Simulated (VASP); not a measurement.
# HfTe (Pm-3m) in VASP: notebook

Runs on HfTe. Level: PBE. Tasks: single point, relaxation of cell and atoms.

Everything below comes from runs of VASP 6.6.1. Logs are shortened: lines on timing, memory, paths and dates and some standing lists are left out, and cuts for length are marked.

### Step 1. The crystal as given

Symmetry: Pm-3m, No. 221, cubic system. The conventional cell has a = 3.542 Å, b = 3.542 Å, c = 3.542 Å, α = 90.00°, β = 90.00°, γ = 90.00°. Hf (site symmetry m-3m) has 8 Te at 3.07 Å as nearest neighbours. Around Te (site symmetry m-3m) lie 8 Hf at 3.07 Å.

The cell was built by a generator and needn't be a form met in nature.

### Step 2. Single point, PBE

The input, INCAR:

```
  PREC = Accurate
  ENCUT = 520
  EDIFF = 1E-6
  ISMEAR = 0
  SIGMA = 0.1
  LREAL = False
  LASPH = True
  NELM = 100
  ALGO = Normal
  ISIF = 2
  LWAVE = False
  LCHARG = False
  GGA = PE
  NBANDS = 15
```

The input, KPOINTS:

```
regular mesh
0
Gamma
  16 16 16
```

The input, POSCAR:

```
HfTe
1.0
    3.5421134828      0.0000000000      0.0000000000
    0.0000000000      3.5421134828      0.0000000000
    0.0000000000      0.0000000000      3.5421134828
Hf Te
1 1
Direct
    0.0000000000      0.0000000000      0.0000000000
    0.5000000000      0.5000000000      0.5000000000
```

Potentials or basis: VASP PAW PBE potentials, release 64 (Hf_pv, Te).

The run is started by

```bash
> cat potpaw_PBE.64/Hf_pv/POTCAR potpaw_PBE.64/Te/POTCAR > POTCAR
> mpirun -np 1 vasp_std > vasp.out
```

OUTCAR:

```text
PREC = Accurate
   ENCUT = 520
   EDIFF = 1E-6
   ISMEAR = 0
   LREAL = False
   LASPH = True
   NELM = 100
   ISIF = 2
   GGA = PE

 ion  position               nearest neighbor table
   1  0.000  0.000  0.000-   2 3.07   2 3.07   2 3.07   2 3.07   2 3.07   2 3.07   2 3.07   2 3.07

   2  0.500  0.500  0.500-   1 3.07   1 3.07   1 3.07   1 3.07   1 3.07   1 3.07   1 3.07   1 3.07

  LATTYP: Found a simple cubic cell.
 ALAT       =     3.5421134828

  Lattice vectors:

 A1 = (   3.5421134828,   0.0000000000,   0.0000000000)
 A2 = (   0.0000000000,   3.5421134828,   0.0000000000)
 A3 = (   0.0000000000,   0.0000000000,   3.5421134828)

Analysis of symmetry for initial positions (statically):
=====================================================================
 Subroutine PRICEL returns:
 Original cell was already a primitive cell.

 Routine SETGRP: Setting up the symmetry group for a
 simple cubic supercell.

 Subroutine GETGRP returns: Found 48 space group operations
 (whereof 48 operations were pure point group operations)
 out of a pool of 48 trial point group operations.

The static configuration has the point symmetry O_h .

Analysis of symmetry for dynamics (positions and initial velocities):
=====================================================================
 Subroutine PRICEL returns:
 Original cell was already a primitive cell.

 Routine SETGRP: Setting up the symmetry group for a
 simple cubic supercell.

 Subroutine GETGRP returns: Found 48 space group operations
 (whereof 48 operations were pure point group operations)
 out of a pool of 48 trial point group operations.

The dynamic configuration has the point symmetry O_h .

 Subroutine INISYM returns: Found 48 space group operations
 (whereof 48 operations are pure point group operations),
 and found     1 'primitive' translations

----------------------------------------------------------------------------------------

                                     Primitive cell

  volume of cell :      44.4414

  direct lattice vectors                    reciprocal lattice vectors
     3.542113483  0.000000000  0.000000000     0.282317324  0.000000000  0.000000000
     0.000000000  3.542113483  0.000000000     0.000000000  0.282317324  0.000000000
     0.000000000  0.000000000  3.542113483     0.000000000  0.000000000  0.282317324

  length of vectors
     3.542113483  3.542113483  3.542113483     0.282317324  0.282317324  0.282317324

  position of ions in fractional coordinates (direct lattice)
     0.000000000  0.000000000  0.000000000
     0.500000000  0.500000000  0.500000000

  ion indices of the primitive-cell ions
   primitive index   ion index
                 1           1
                 2           2

----------------------------------------------------------------------------------------

 KPOINTS: regular mesh

Automatic generation of k-mesh.
 Grid dimensions read from file:
 generate k-points for:   16   16   16

 Generating k-lattice:

  Cartesian coordinates                     Fractional coordinates (reciprocal lattice)
     0.017644833  0.000000000  0.000000000     0.062500000  0.000000000  0.000000000
     0.000000000  0.017644833  0.000000000     0.000000000  0.062500000  0.000000000
     0.000000000  0.000000000  0.017644833     0.000000000  0.000000000  0.062500000

  Length of vectors
     0.017644833  0.017644833  0.017644833

  Shift w.r.t. Gamma in fractional coordinates (k-lattice)
     0.000000000  0.000000000  0.000000000

 Subroutine IBZKPT returns following result:
 ===========================================

 Found    165 irreducible k-points:

 Following reciprocal coordinates:
            Coordinates               Weight
  0.000000  0.000000  0.000000      1.000000
  0.062500  0.000000  0.000000      6.000000
  0.125000  0.000000  0.000000      6.000000
  0.187500  0.000000  0.000000      6.000000
  0.250000  0.000000  0.000000      6.000000
  0.312500  0.000000  0.000000      6.000000
[... 16 lines left out ...]
  0.437500  0.125000  0.000000     24.000000
  0.500000  0.125000  0.000000     12.000000
 [... further k-points ...]
   k-points           NKPTS =    165   k-points in BZ     NKDIM =    165   number of bands    NBANDS=     15
   number of dos      NEDOS =    301   number of ions     NIONS =      2
   total plane-waves  NPLWV =  21952
   dimension x,y,z NGX =    28 NGY =   28 NGZ =   28
   dimension x,y,z NGXF=    56 NGYF=   56 NGZF=   56
   ions per type =               1   1
   NGX,Y,Z   is equivalent  to a cutoff of  13.14, 13.14, 13.14 a.u.
   NGXF,Y,Z  is equivalent  to a cutoff of  26.28, 26.28, 26.28 a.u.
 SYSTEM =  unknown system
   PREC   = accura    normal or accurate (medium, high low for compatibility)
   ISTART =      0    job   : 0-new  1-cont  2-samecut
   ICHARG =      2    charge: 1-file 2-atom 10-const
   ISPIN  =      1    spin polarized calculation?
   LNONCOLLINEAR =      F non collinear calculations
   LSORBIT =      F    spin-orbit coupling
   LASPH  =      T    aspherical Exc in radial PAW
   ENCUT  =  520.0 eV  38.22 Ry    6.18 a.u.   6.59  6.59  6.59*2*pi/ulx,y,z
   NELM   =    100;   NELMIN=  2; NELMDL= -5     # of ELM steps
   EDIFF  = 0.1E-05   stopping-criterion for ELM
   LREAL  =      F    real-space projection
   EDIFFG = 0.1E-04   stopping-criterion for IOM
   NSW    =      0    number of steps for IOM
   IBRION =     -1    ionic relax: 0-MD 1-quasi-New 2-CG
   NFREE  =      0    steps in history (QN), initial steepest desc. (CG)
   ISIF   =      2    stress and relaxation
   ISYM   =      2    0-nonsym 1-usesym 2-fastsym
   POTIM  = 0.5000    time-step for ionic-motion
   TEBEG  =    0.0;   TEEND  =   0.0 temperature during run
   PSTRESS=    0.0 pullay stress
   NELECT =      16.0000    total number of electrons
   NUPDOWN=      -1.0000    fix difference up-down
   EMIN   =  10.00;   EMAX   =-10.00  energy-range for DOS
   EFERMI =   0.00;   METHOD = LEGACY
   ISMEAR =     0;   SIGMA  =   0.10  broadening in eV -4-tet -1-fermi 0-gaus
   EFERMI_NEDOS =   21; number of points for ismear=-14 and -15
   IALGO  =     38    algorithm
   IMIX   =      4    mixing-type and parameters
     AMIX     =   0.40;   BMIX     =  1.00
     AMIX_MAG =   1.60;   BMIX_MAG =  1.00
  volume/ion in A,a.u.               =      22.22       149.95
  Fermi-wavevector in a.u.,A,eV,Ry     =   1.164624  2.200820 18.454245  1.356349
  Thomas-Fermi vector in A             =   2.301160
   LORBIT       =      0    0 simple, 1 ext, 2 COOP (PROOUT), +10 PAW based schemes
   GGA     = PE    functional components
   LHFCALC =     F    Hartree Fock is set to
   AEXX    =    0.0000 exact exchange contribution
   IVDW    =     0    specifies the selected vdW correction
   LEPSILON=     F    determine dielectric tensor
   LRPA    =     F    only Hartree local field effects (RPA)
 non-spin polarized calculation
 Gauss-broadening in eV      SIGMA  =   0.10
  energy-cutoff  :      520.00
  volume of cell :       44.44
 maximum number of plane-waves:      1222
 NGX is ok and might be reduce to    28
   NGX = 13   NGY = 13   NGZ = 13

 number of electron      16.0000003 magnetization

 Free energy of the ion-electron system (eV)
  ---------------------------------------------------
  ext. energy  EPLUGINS =         0.00000000
  ---------------------------------------------------
  free energy    TOTEN  =       -14.12949773 eV

  energy without entropy =      -14.12688107  energy(sigma->0) =      -14.12818940

 E-fermi :   8.6946     XC(G=0): -11.2554

 val. band max:        8.6938249852   @ k =   0.1875   0.0625   0.0000
 cond. band min:       8.6981596951   @ k =   0.1250   0.1250   0.0625
 fundamental gap:      0.0043347099
 Fermi energy:         8.6946475308

 k-point     1 :       0.0000    0.0000    0.0000
  band No.  band energies     occupation
      1     -22.6257      2.00000
      2     -22.6257      2.00000
      3     -22.6257      2.00000
      4      -5.4132      2.00000
      5       6.7201      2.00000
      6       6.7201      2.00000
      7       7.2226      2.00000
      8       7.2226      2.00000
      9       7.2226      2.00000
     10      10.2326      0.00000
     11      11.0521      0.00000
     12      11.0521      0.00000
     13      11.0521      0.00000
     14      17.1826      0.00000
     15      17.1826      0.00000

 k-point     2 :       0.0625    0.0000    0.0000
  band No.  band energies     occupation
      1     -22.6318      2.00000
      2     -22.6251      2.00000
      3     -22.6251      2.00000
      4      -5.3687      2.00000
      5       6.1398      2.00000
      6       6.7466      2.00000
      7       7.1755      2.00000
      8       7.1755      2.00000
      9       7.5374      2.00000
     10      10.5784      0.00000
     11      11.0608      0.00000
     12      11.1236      0.00000
     13      11.1236      0.00000
     14      16.8820      0.00000
     15      17.2902      0.00000

 k-point     3 :       0.1250    0.0000    0.0000
  band No.  band energies     occupation
      1     -22.6490      2.00000
      2     -22.6234      2.00000
      3     -22.6234      2.00000
      4      -5.2374      2.00000
      5       5.1824      2.00000
      6       6.8244      2.00000
      7       7.0474      2.00000
      8       7.0474      2.00000
      9       7.9442      2.00000
     10      11.0855      0.00000
     11      11.3298      0.00000
     12      11.3298      0.00000
     13      11.3504      0.00000
     14      16.2061      0.00000
     15      17.6281      0.00000
[... 343 lines left out ...]
 k-point    23 :       0.4375    0.1250    0.0000
  band No.  band energies     occupation
      1     -22.7726      2.00000
      2     -22.6324      2.00000
      3     -22.6088      2.00000
      4      -3.7899      2.00000
      5       1.2747      2.00000
      6       5.6627      2.00000
      7       6.4422      2.00000
      8       7.6881      2.00000
      9      10.8203      0.00000
     10      11.6383      0.00000
     11      12.1969      0.00000
     12      13.3502      0.00000
     13      13.6197      0.00000
     14      14.0256      0.00000
     15      15.3611      0.00000

 k-point    24 :       0.5000    0.1250    0.0000
  band No.  band energies     occupation
      1     -22.7784      2.00000
      2     -22.6318      2.00000
      3     -22.6082      2.00000
      4      -3.7019      2.00000
      5       1.1050      2.00000
      6       5.6725      2.00000
      7       6.4174      2.00000
      8       7.6935      2.00000
      9      10.8491      0.00000
     10      12.1737      0.00000
     11      12.3032      0.00000
     12      13.3938      0.00000
     13      13.4268      0.00000
     14      13.6271      0.00000
     15      15.3219      0.00000

 [... further k-points ...]

------------------------ aborting loop because EDIFF is reached ----------------------------------------

  FORCE on cell =-STRESS in cart. coord.  units (eV):
  Direction    XX          YY          ZZ          XY          YZ          ZX
  --------------------------------------------------------------------------------------
  -------------------------------------------------------------------------------------
  Total       -0.1101042     -0.1101042     -0.1101042      0.0000000      0.0000000      0.0000000
  in kB       -3.9694217     -3.9694217     -3.9694217      0.0000000      0.0000000      0.0000000
  external PRESSURE =      -3.9694217 kB  Pullay stress =       0.0000000 kB

 VOLUME and BASIS-vectors are now :
 -----------------------------------------------------------------------------
  energy-cutoff  :      520.00
  volume of cell :       44.44
      direct lattice vectors                 reciprocal lattice vectors
     3.542113483  0.000000000  0.000000000     0.282317324  0.000000000  0.000000000
     0.000000000  3.542113483  0.000000000     0.000000000  0.282317324  0.000000000
     0.000000000  0.000000000  3.542113483     0.000000000  0.000000000  0.282317324

 POSITION                                       TOTAL-FORCE (eV/Angst)
 -----------------------------------------------------------------------------------
      0.00000      0.00000      0.00000         0.000000      0.000000      0.000000
      1.77106      1.77106      1.77106         0.000000      0.000000      0.000000
 -----------------------------------------------------------------------------------
    total drift:                               -0.000000      0.000000     -0.000000

  FREE ENERGIE OF THE ION-ELECTRON SYSTEM (eV)
  ---------------------------------------------------
  free  energy   TOTEN  =       -14.1294977347 eV

  energy  without entropy=      -14.1268810655  energy(sigma->0) =      -14.12818940
```

Run time: 40 s. Hardware: 1 thread of Intel Xeon 6975P-C (Granite Rapids), shared host; peak memory 0.25 GiB.

What came out:

* Free energy: -14.1295 eV
* Pressure: -0.4 GPa
* Band gap on the k mesh: none (metal or under the smearing width)

Levels at points of the mesh, in eV from the Fermi level:
| k point | band 5 | band 6 | band 7 | band 8 | band 9 | band 10 | band 11 | band 12 |
| --- | --- | --- | --- | --- | --- | --- | --- | --- |
| (0.00, 0.00, 0.00) | -1.97 | -1.97 | -1.47 | -1.47 | -1.47 | 1.54 | 2.36 | 2.36 |
| (0.50, 0.00, 0.00) | -7.83 | -2.46 | -2.46 | -1.09 | 2.60 | 3.55 | 4.35 | 4.56 |
| (0.50, 0.50, 0.00) | -5.41 | -5.41 | -2.71 | 0.15 | 0.62 | 0.62 | 1.83 | 4.07 |
| (0.50, 0.50, 0.50) | -5.99 | -5.99 | -5.99 | 1.70 | 1.70 | 1.70 | 4.22 | 4.22 |

Spin-orbit coupling is left out, which matters for the levels of Hf, Te.

(Part 1 of 2 ends here.)
